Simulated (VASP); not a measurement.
# CoS (P-6m2) in VASP: a series of runs

The runs below take CoS through single point, with HSE(alpha, omega).

Everything below comes from runs of VASP 6.6.1. Logs are shortened: lines on timing, memory, paths and dates and some standing lists are left out, and cuts for length are marked.

## (1) The structure

Symmetry: P-6m2, No. 187, hexagonal system. The conventional cell has a = 3.456 Å, b = 3.456 Å, c = 3.372 Å, α = 90.00°, β = 90.00°, γ = 120.00°. Co (site symmetry -6m2) is surrounded by 6 S at 2.61 Å. S (site symmetry -6m2) has 6 Co at 2.61 Å as nearest neighbours.

Measurements of this composition are mostly on another form, of space group No. 194.

## (2) Single point, HSE(alpha, omega), collinear spin, ferromagnetic start

POSCAR reads:

```
CoS
1.0
    3.4555228400      0.0000000000      0.0000000000
   -1.7277614200      2.9925705600      0.0000000000
    0.0000000000      0.0000000000      3.3724190900
Co S
1 1
Direct
    0.0000000000      0.0000000000      0.0000000000
    0.6666666667      0.3333333333      0.5000000000
```

INCAR.step1 reads:

```
SYSTEM = CoS
PREC = Accurate
ENCUT = 520
EDIFF = 1E-5
ISMEAR = -1
SIGMA = 0.05
LREAL = .False.
LASPH = .True.
NELM = 120
ALGO = Normal
ISIF = 2
LWAVE = .True.
LCHARG = .False.
ISPIN = 2
MAGMOM = 2 0
LORBIT = 11
LMAXMIX = 4
GGA = PE
```

INCAR.step2 reads:

```
SYSTEM = CoS
PREC = Accurate
ENCUT = 520
EDIFF = 1E-7
ISMEAR = -1
SIGMA = 0.05
LREAL = .False.
LASPH = .True.
NELM = 120
ALGO = Normal
ISIF = 2
LWAVE = .False.
LCHARG = .False.
ISPIN = 2
MAGMOM = 2 0
LORBIT = 11
LMAXMIX = 4
GGA = PE
LHFCALC = .True.
HFSCREEN = 0.1
AEXX = 0.25
PRECFOCK = Fast
ISTART = 1
```

KPOINTS reads:

```
Automatic mesh
0
Gamma
  5 5 4
  0 0 0
```

Potentials or basis: VASP PAW PBE potentials, release 64 (Co, S).

Started as:

```
$ cat potpaw_PBE.64/Co/POTCAR potpaw_PBE.64/S/POTCAR > POTCAR
$ cp INCAR.step1 INCAR
$ mpirun -np 1 vasp_std > vasp.out
$ cp INCAR.step2 INCAR
$ mpirun -np 1 vasp_std > vasp.out
```

OUTCAR:

```text
SYSTEM = CoS
   PREC = Accurate
   ENCUT = 520
   EDIFF = 1E-7
   ISMEAR = -1
   LREAL = .False.
   LASPH = .True.
   NELM = 120
   ISIF = 2
   ISPIN = 2
   LORBIT = 11
   GGA = PE
   LHFCALC = .True.
   HFSCREEN = 0.1
   AEXX = 0.25
   PRECFOCK = Fast
   ISTART = 1

 ion  position               nearest neighbor table
   1  0.000  0.000  0.000-   2 2.61   2 2.61   2 2.61   2 2.61   2 2.61   2 2.61
   2  0.667  0.333  0.500-   1 2.61   1 2.61   1 2.61   1 2.61   1 2.61   1 2.61

  LATTYP: Found a hexagonal cell.
 ALAT       =     3.4555228400
 C/A-ratio  =     0.9759504556

  Lattice vectors:

 A1 = (   3.4555228400,   0.0000000000,   0.0000000000)
 A2 = (  -1.7277614200,   2.9925705600,   0.0000000000)
 A3 = (   0.0000000000,   0.0000000000,   3.3724190900)

Analysis of symmetry for initial positions (statically):
=====================================================================
 Subroutine PRICEL returns:
 Original cell was already a primitive cell.

 Routine SETGRP: Setting up the symmetry group for a
 hexagonal supercell.

 Subroutine GETGRP returns: Found 12 space group operations
 (whereof 12 operations were pure point group operations)
 out of a pool of 24 trial point group operations.

The static configuration has the point symmetry D_3h.

Analysis of symmetry for dynamics (positions and initial velocities):
=====================================================================
 Subroutine PRICEL returns:
 Original cell was already a primitive cell.

 Routine SETGRP: Setting up the symmetry group for a
 hexagonal supercell.

 Subroutine GETGRP returns: Found 12 space group operations
 (whereof 12 operations were pure point group operations)
 out of a pool of 24 trial point group operations.

The dynamic configuration has the point symmetry D_3h.

Analysis of structural, dynamic, and magnetic symmetry:
=====================================================================
 Subroutine PRICEL returns:
 Original cell was already a primitive cell.

 Routine SETGRP: Setting up the symmetry group for a
 hexagonal supercell.

 Subroutine GETGRP returns: Found 12 space group operations
 (whereof 12 operations were pure point group operations)
 out of a pool of 24 trial point group operations.

The overall configuration has the point symmetry D_3h.

 Subroutine INISYM returns: Found 12 space group operations
 (whereof 12 operations are pure point group operations),
 and found     1 'primitive' translations

----------------------------------------------------------------------------------------

[... 142 lines left out ...]
 cond. band min:       5.5175936028   @ k =   0.4000   0.0000   0.2500
 fundamental gap:      0.1484770109
 Fermi energy:         5.3848765729

 spin component 1

 k-point     1 :       0.0000    0.0000    0.0000
  band No.  band energies     occupation
      1     -10.2316      1.00000
      2      -0.4790      1.00000
      3      -0.4790      1.00000
      4      -0.3862      1.00000
      5      -0.3862      1.00000
      6       0.0142      1.00000
      7       3.2614      1.00000
      8       4.7557      1.00000
      9       4.7557      1.00000
     10       8.1167      0.00000
     11      13.4482      0.00000
     12      14.4538      0.00000
[... 196 lines left out ...]
 k-point    15 :       0.4000    0.2000    0.5000
  band No.  band energies     occupation
      1      -8.0387      1.00000
      2      -1.6313      1.00000
      3      -1.1259      1.00000
      4      -0.3324      1.00000
      5       0.0996      1.00000
      6       0.8383      1.00000
      7       1.0698      1.00000
      8       1.8485      1.00000
      9       3.7894      1.00000
     10       7.5559      0.00000
     11      10.1488      0.00000
     12      14.4350      0.00000
 Fermi energy:         5.3848765729

 spin component 2

 k-point     1 :       0.0000    0.0000    0.0000
  band No.  band energies     occupation
      1      -9.8006      1.00000
      2       1.4999      1.00000
      3       2.8971      1.00000
      4       2.8971      1.00000
      5       3.5531      1.00000
      6       7.3659      0.00000
      7       7.3659      0.00000
      8       8.0181      0.00000
      9       8.0181      0.00000
     10       8.5698      0.00000
     11      13.7017      0.00000
     12      14.9850      0.00000
[... 196 lines left out ...]
 k-point    15 :       0.4000    0.2000    0.5000
  band No.  band energies     occupation
      1      -7.3923      1.00000
      2       0.0234      1.00000
      3       0.7930      1.00000
      4       2.2045      1.00000
      5       2.5988      1.00000
      6       4.2238      1.00000
      7       5.9484      0.00001
      8       8.1976      0.00000
      9       8.4812      0.00000
     10       9.7592      0.00000
     11      10.5397      0.00000
     12      14.9119      0.00000

------------------------ aborting loop because EDIFF is reached ----------------------------------------

  FORCE on cell =-STRESS in cart. coord.  units (eV):
  Direction    XX          YY          ZZ          XY          YZ          ZX
  --------------------------------------------------------------------------------------
  -------------------------------------------------------------------------------------
  Total       -1.6641167     -1.6641167     -3.6988833      0.0000000     -0.0000000      0.0000000
  in kB      -76.4530228    -76.4530226   -169.9344802      0.0000000     -0.0000000      0.0000000
  external PRESSURE =    -107.6135085 kB  Pullay stress =       0.0000000 kB

 VOLUME and BASIS-vectors are now :
 -----------------------------------------------------------------------------
  energy-cutoff  :      520.00
  volume of cell :       34.87
      direct lattice vectors                 reciprocal lattice vectors
     3.455522840  0.000000000  0.000000000     0.289391807  0.167080438  0.000000000
    -1.727761420  2.992570560  0.000000000     0.000000000  0.334160876  0.000000000
     0.000000000  0.000000000  3.372419090     0.000000000  0.000000000  0.296523052

 POSITION                                       TOTAL-FORCE (eV/Angst)
 -----------------------------------------------------------------------------------
      0.00000      0.00000      0.00000        -0.000000     -0.000000      0.000000
      1.72776      0.99752      1.68621         0.000000      0.000000      0.000000
 -----------------------------------------------------------------------------------
    total drift:                               -0.000002     -0.000002     -0.000000

  FREE ENERGIE OF THE ION-ELECTRON SYSTEM (eV)
  ---------------------------------------------------
  free  energy   TOTEN  =       -15.1361291908 eV

  energy  without entropy=      -15.1296133354  energy(sigma->0) =      -15.13287126

 total charge

# of ion       s       p       d       tot
------------------------------------------
    1        0.263   0.260   7.057   7.580
    2        1.327   2.371   0.000   3.698
--------------------------------------------------
tot          1.590   2.631   7.057  11.277

 magnetization (x)

# of ion       s       p       d       tot
------------------------------------------
    1        0.008   0.013   2.533   2.554
    2        0.029   0.217   0.000   0.246
--------------------------------------------------
tot          0.037   0.230   2.533   2.800
```

OUTCAR.step1:

```text
SYSTEM = CoS
   PREC = Accurate
   ENCUT = 520
   EDIFF = 1E-5
   ISMEAR = -1
   LREAL = .False.
   LASPH = .True.
   NELM = 120
   ISIF = 2
   ISPIN = 2
   LORBIT = 11
   GGA = PE
[... 687 lines left out ...]

 total charge

# of ion       s       p       d       tot
------------------------------------------
    1        0.263   0.242   7.196   7.702
    2        1.352   2.249   0.000   3.600
--------------------------------------------------
tot          1.615   2.491   7.196  11.302

 magnetization (x)

# of ion       s       p       d       tot
------------------------------------------
    1        0.017   0.016   1.951   1.985
    2        0.024   0.081   0.000   0.105
--------------------------------------------------
tot          0.041   0.097   1.951   2.090
```

OSZICAR.step1:

```text
N       E                     dE             d eps       ncg     rms          rms(c)
DAV:   1     0.760523871068E+02    0.76052E+02   -0.64893E+03   720   0.122E+03
DAV:   2    -0.600973098859E+01   -0.82062E+02   -0.75848E+02   760   0.235E+02
DAV:   3    -0.119421221725E+02   -0.59324E+01   -0.56760E+01   880   0.718E+01
DAV:   4    -0.120753795462E+02   -0.13326E+00   -0.13308E+00   864   0.115E+01
DAV:   5    -0.120801576233E+02   -0.47781E-02   -0.47777E-02   936   0.223E+00    0.142E+01
DAV:   6    -0.150032768949E+02   -0.29231E+01   -0.37650E+01   768   0.102E+02    0.299E+01
DAV:   7    -0.104971057414E+02    0.45062E+01   -0.21912E+01   824   0.811E+01    0.521E+00
DAV:   8    -0.104509232110E+02    0.46183E-01   -0.72289E-01  1004   0.117E+01    0.251E+00
DAV:   9    -0.104669844597E+02   -0.16061E-01   -0.85400E-02  1112   0.318E+00    0.173E+00
DAV:  10    -0.104706920664E+02   -0.37076E-02   -0.11803E-02   948   0.193E+00    0.137E+00
DAV:  11    -0.104664137483E+02    0.42783E-02   -0.28643E-02   928   0.279E+00    0.596E-01
DAV:  12    -0.104679164650E+02   -0.15027E-02   -0.77081E-03  1000   0.107E+00    0.368E-01
DAV:  13    -0.104675972346E+02    0.31923E-03   -0.71639E-03   928   0.893E-01    0.270E-01
DAV:  14    -0.104675169406E+02    0.80294E-04   -0.35562E-04   960   0.352E-01    0.158E-01
DAV:  15    -0.104673472046E+02    0.16974E-03   -0.57140E-04   992   0.323E-01    0.359E-02
DAV:  16    -0.104673598844E+02   -0.12680E-04   -0.46175E-05   800   0.832E-02    0.237E-02
DAV:  17    -0.104673664885E+02   -0.66041E-05   -0.29359E-05   520   0.754E-02
   1 F= -.10467366E+02 E0= -.10444859E+02  d E =-.450153E-01  mag=     2.1325
```

Wall time 9.8 min (1 thread of Intel Xeon Platinum 8488C (Sapphire Rapids), shared host); peak memory 0.27 GiB.

Results:

| Item | Value |
| --- | --- |
| Free energy | -15.1361 eV |
| Pressure | -10.8 GPa |
| Band gap on the k mesh | none (metal or under the smearing width) |
| Net moment | 2.88 μB per cell |
| Site moments | Co +2.55; S +0.25 μB |
| Valence electrons inside the program's atomic spheres | Co 7.58; S 3.70 |

Stress tensor (GPa, compression positive):
```
 -7.65   0.00   0.00
  0.00  -7.65   0.00
  0.00   0.00 -16.99
```

Caveat: the k mesh is coarse (spacing up to 0.47 Å⁻¹), so the values aren't converged, least of all with exact exchange; the PAW data sets were made with another functional, which shifts forces and pressure a little; a cell with one magnetic atom can't hold antiferromagnetic order, which such compounds often take.

## (3) Single point, HSE(alpha, omega), collinear spin, ferromagnetic start

POSCAR is that of step 2.

INCAR.step1 is that of step 2.

Edit INCAR.step2 of step 2 so:

```diff
@@ -19,3 +19,3 @@
 LHFCALC = .True.
-HFSCREEN = 0.1
+HFSCREEN = 0.15
 AEXX = 0.25
```

KPOINTS is that of step 2.

Potentials or basis: VASP PAW PBE potentials, release 64 (Co, S).

Started as:

```
$ cat potpaw_PBE.64/Co/POTCAR potpaw_PBE.64/S/POTCAR > POTCAR
$ cp INCAR.step1 INCAR
$ mpirun -np 1 vasp_std > vasp.out
$ cp INCAR.step2 INCAR
$ mpirun -np 1 vasp_std > vasp.out
```

OUTCAR:

```text
SYSTEM = CoS
   PREC = Accurate
   ENCUT = 520
   EDIFF = 1E-7
   ISMEAR = -1
   LREAL = .False.
   LASPH = .True.
   NELM = 120
   ISIF = 2
   ISPIN = 2
   LORBIT = 11
   GGA = PE
   LHFCALC = .True.
   HFSCREEN = 0.15
   AEXX = 0.25
   PRECFOCK = Fast
   ISTART = 1

 ion  position               nearest neighbor table
   1  0.000  0.000  0.000-   2 2.61   2 2.61   2 2.61   2 2.61   2 2.61   2 2.61
   2  0.667  0.333  0.500-   1 2.61   1 2.61   1 2.61   1 2.61   1 2.61   1 2.61

  LATTYP: Found a hexagonal cell.
 ALAT       =     3.4555228400
 C/A-ratio  =     0.9759504556

  Lattice vectors:

[... 661 lines left out ...]
  external PRESSURE =    -105.4075673 kB  Pullay stress =       0.0000000 kB

 VOLUME and BASIS-vectors are now :
 -----------------------------------------------------------------------------
  energy-cutoff  :      520.00
  volume of cell :       34.87
      direct lattice vectors                 reciprocal lattice vectors
     3.455522840  0.000000000  0.000000000     0.289391807  0.167080438  0.000000000
    -1.727761420  2.992570560  0.000000000     0.000000000  0.334160876  0.000000000
     0.000000000  0.000000000  3.372419090     0.000000000  0.000000000  0.296523052

 POSITION                                       TOTAL-FORCE (eV/Angst)
 -----------------------------------------------------------------------------------
      0.00000      0.00000      0.00000         0.000000     -0.000000      0.000000
      1.72776      0.99752      1.68621        -0.000000      0.000000      0.000000
 -----------------------------------------------------------------------------------
    total drift:                               -0.000003     -0.000001     -0.000000

  FREE ENERGIE OF THE ION-ELECTRON SYSTEM (eV)
  ---------------------------------------------------
  free  energy   TOTEN  =       -14.7987331991 eV

  energy  without entropy=      -14.7885858035  energy(sigma->0) =      -14.79365950

 total charge

# of ion       s       p       d       tot
------------------------------------------
    1        0.263   0.258   7.064   7.585
    2        1.328   2.369   0.000   3.697
--------------------------------------------------
tot          1.590   2.628   7.064  11.282

 magnetization (x)

# of ion       s       p       d       tot
------------------------------------------
    1        0.008   0.014   2.523   2.545
    2        0.029   0.220   0.000   0.249
--------------------------------------------------
tot          0.037   0.234   2.523   2.794
```

OSZICAR.step1:

```text
N       E                     dE             d eps       ncg     rms          rms(c)
DAV:   1     0.760523871068E+02    0.76052E+02   -0.64893E+03   720   0.122E+03
DAV:   2    -0.600973098859E+01   -0.82062E+02   -0.75848E+02   760   0.235E+02
DAV:   3    -0.119421221725E+02   -0.59324E+01   -0.56760E+01   880   0.718E+01
DAV:   4    -0.120753795462E+02   -0.13326E+00   -0.13308E+00   864   0.115E+01
DAV:   5    -0.120801576233E+02   -0.47781E-02   -0.47777E-02   936   0.223E+00    0.142E+01
DAV:   6    -0.150032768949E+02   -0.29231E+01   -0.37650E+01   768   0.102E+02    0.299E+01
DAV:   7    -0.104971057414E+02    0.45062E+01   -0.21912E+01   824   0.811E+01    0.521E+00
DAV:   8    -0.104509232110E+02    0.46183E-01   -0.72289E-01  1004   0.117E+01    0.251E+00
DAV:   9    -0.104669844597E+02   -0.16061E-01   -0.85400E-02  1112   0.318E+00    0.173E+00
DAV:  10    -0.104706920664E+02   -0.37076E-02   -0.11803E-02   948   0.193E+00    0.137E+00
DAV:  11    -0.104664137483E+02    0.42783E-02   -0.28643E-02   928   0.279E+00    0.596E-01
DAV:  12    -0.104679164650E+02   -0.15027E-02   -0.77081E-03  1000   0.107E+00    0.368E-01
DAV:  13    -0.104675972346E+02    0.31923E-03   -0.71639E-03   928   0.893E-01    0.270E-01
DAV:  14    -0.104675169406E+02    0.80294E-04   -0.35562E-04   960   0.352E-01    0.158E-01
DAV:  15    -0.104673472046E+02    0.16974E-03   -0.57140E-04   992   0.323E-01    0.359E-02
DAV:  16    -0.104673598844E+02   -0.12680E-04   -0.46175E-05   800   0.832E-02    0.237E-02
DAV:  17    -0.104673664885E+02   -0.66041E-05   -0.29359E-05   520   0.754E-02
   1 F= -.10467366E+02 E0= -.10444859E+02  d E =-.450153E-01  mag=     2.1325
```

Wall time 8.4 min (1 thread of Intel Xeon Platinum 8488C (Sapphire Rapids), shared host); peak memory 0.28 GiB.

What came out:

```yaml
Free_energy: -14.7987 eV
Pressure: -10.5 GPa
Band_gap_on_the_k_mesh: none (metal or under the smearing width)
Net_moment: 2.88 μB per cell
Site_moments: Co +2.54; S +0.25 μB
Valence_electrons_inside_the_program's_atomic_spheres: Co 7.58; S 3.70
```

Stress tensor (GPa, compression positive):
```
 -7.27   0.00   0.00
  0.00  -7.27   0.00
  0.00   0.00 -17.09
```

Levels at points of the mesh, in eV from the Fermi level:
Spin up:
```
           k point  band 7  band 8  band 9  band 10  band 11  band 12
(0.00, 0.00, 0.00)   -2.03   -0.54   -0.54     2.65     7.98     8.98
(0.00, 0.00, 0.50)   -4.24   -0.17   -0.17     7.05     8.26    11.38
```
Spin down:
| k point | band 2 | band 3 | band 4 | band 5 | band 6 | band 7 | band 8 | band 9 | band 10 | band 11 |
| --- | --- | --- | --- | --- | --- | --- | --- | --- | --- | --- |
| (0.00, 0.00, 0.00) | -3.74 | -2.38 | -2.38 | -1.74 | 1.92 | 1.92 | 2.58 | 2.58 | 3.11 | 8.24 |
| (0.00, 0.00, 0.50) | -7.26 | -2.53 | -1.06 | -1.06 | -0.65 | -0.65 | 3.29 | 3.29 | 7.31 | 8.47 |

Caveat: the k mesh is coarse (spacing up to 0.47 Å⁻¹), so the values aren't converged, least of all with exact exchange; the PAW data sets were made with another functional, which shifts forces and pressure a little; a cell with one magnetic atom can't hold antiferromagnetic order, which such compounds often take.
